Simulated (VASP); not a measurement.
# Settings for ZrB: energy along a vibration (SMASS = -2)

ZrB, atoms displaced along the mode, 2 atoms in the cell. PBE, energy along a line of displacements; PAW potentials Zr_sv, B (PBE set). VASP 6.6.1.

Wanted: harmonic frequency within 1 %.

Mode: optical mode at Gamma along [111].

POSCAR of the starting run:
```
ZrB
1.0
    0.0000000000      2.3250000000      2.3250000000
    2.3250000000      0.0000000000      2.3250000000
    2.3250000000      2.3250000000      0.0000000000
Zr B
1 1
Direct
   -0.0010523427     -0.0010523427     -0.0010523427
    0.5088805652      0.5088805652      0.5088805652

    0.0012233484   0.0012233484   0.0012233484
   -0.0103236570  -0.0103236570  -0.0103236570
```

The series start from k mesh: 7 × 7 × 7; Cutoff (eV): 420; Step along the mode (Å): 0.02; Electronic threshold (eV): 1e-7; Smearing width (eV): 0.15; Precision and projection: Accurate, reciprocal space. Each series keeps the choices made before it, and each single choice may use up half of a tolerance.

## k mesh

| k mesh | Harmonic frequency (THz) | Time (s) |
|---|---|---|
| 3 × 3 × 3 | 16.12 | 11 |
| 4 × 4 × 4 | 17.22 | 17 |
| 6 × 6 × 6 | 16.32 | 31 |
| 7 × 7 × 7 | 15.26 | 46 |
| 9 × 9 × 9 | 16.38 | 86 |
| 11 × 11 × 11 | 16.24 | 156 |
| 14 × 14 × 14 (reference) | 16.13 | 294 |

Chosen: 14 × 14 × 14; the next looser run is off by more than half of the tolerance, so convergence isn't shown beyond this value.

## Cutoff (eV)

| Cutoff (eV) | Harmonic frequency (THz) | Time (s) |
|---|---|---|
| 230 | 16.01 | 105 |
| 280 | 16.07 | 213 |
| 320 | 16.1 | 264 |
| 370 | 16.14 | 250 |
| 420 | 16.13 | 294 |
| 480 (reference) | 16.13 | 232 |

Chosen: 280, the loosest value from which every tighter one stays within half of the tolerance.

## Electronic threshold (eV)

| Electronic threshold (eV) | Harmonic frequency (THz) | Time (s) |
|---|---|---|
| 0.001 | 16.01 | 156 |
| 0.0001 | 16.01 | 145 |
| 1e-5 | 16.01 | 191 |
| 1e-6 | 16.01 | 233 |
| 1e-7 | 16.01 | 214 |
| 1e-8 (reference) | 16.01 | 259 |

Chosen: 0.001.

## Smearing width (eV)

| Smearing width (eV) | Harmonic frequency (THz) | Time (s) |
|---|---|---|
| 0.4 | 16.04 | 132 |
| 0.3 | 16.04 | 127 |
| 0.2 | 16.01 | 130 |
| 0.15 | 16.01 | 156 |
| 0.1 (reference) | 16.02 | 127 |

Chosen: 0.4.

These runs use the 14 × 14 × 14 mesh.

## Precision and projection

| Precision and projection | Harmonic frequency (THz) | Time (s) |
|---|---|---|
| Accurate, reciprocal space | 16.04 | 132 |
| Normal, reciprocal space | 16.04 | 56 |
| Normal, Auto | 16.03 | 97 |

Chosen: Normal, reciprocal space, the fastest of those that stay within half of the tolerance.

Also changed on the way: Step along the mode (Å): 0.08.

## All choices together

| Input | Harmonic frequency (THz) | Time (s) |
|---|---|---|
| defaults on a coarse mesh (naive) | 16.94 | 3.6 |
| chosen settings | 16.04 | 56 |
| reference settings throughout | 16.08 | 233 |

The chosen settings stay within the tolerance of the reference run, but the reference itself isn't shown to be converged in: k mesh.

## The input

INCAR:
```
SYSTEM = ZrB
GGA = PE ; PREC = Normal
ENCUT = 280 ; EDIFF = 0.001
ALGO = Normal ; LREAL = .FALSE.
LASPH = .TRUE. ; ISMEAR = 1
SIGMA = 0.4 ; ISYM = 0
LWAVE = .FALSE. ; LCHARG = .FALSE.
IBRION = 0 ; SMASS = -2
POTIM = 1 ; NSW = 9
NELMIN = 4 ; KPAR = 2
```

KPOINTS:
```
Automatic mesh
0
Gamma
  14 14 14
  0 0 0
```

POSCAR:
```
ZrB
1.0
    0.0000000000      2.3250000000      2.3250000000
    2.3250000000      0.0000000000      2.3250000000
    2.3250000000      2.3250000000      0.0000000000
Zr B
1 1
Direct
   -0.0042093708     -0.0042093708     -0.0042093708
    0.5355222607      0.5355222607      0.5355222607

    0.0048933935   0.0048933935   0.0048933935
   -0.0412946280  -0.0412946280  -0.0412946280
```

Commands:
```
cat potpaw_PBE.64/Zr_sv/POTCAR potpaw_PBE.64/B/POTCAR > POTCAR
mpirun -np 2 vasp_std > vasp.out
```

Limits: NELMIN = 4 forces that many electronic steps, so a loose EDIFF looks better here than it is.

The chosen input took VASP 6.6.1 56 s on 2 cores (Intel Xeon Platinum 8488C (Sapphire Rapids)), a shared host.

## An input that fails: SMASS left out, so the atoms move under their forces

It runs to its end, but against the unchanged starting input it is off by 9.1 % in the harmonic frequency.

Changes against the starting input:
```
- SMASS = -2
```
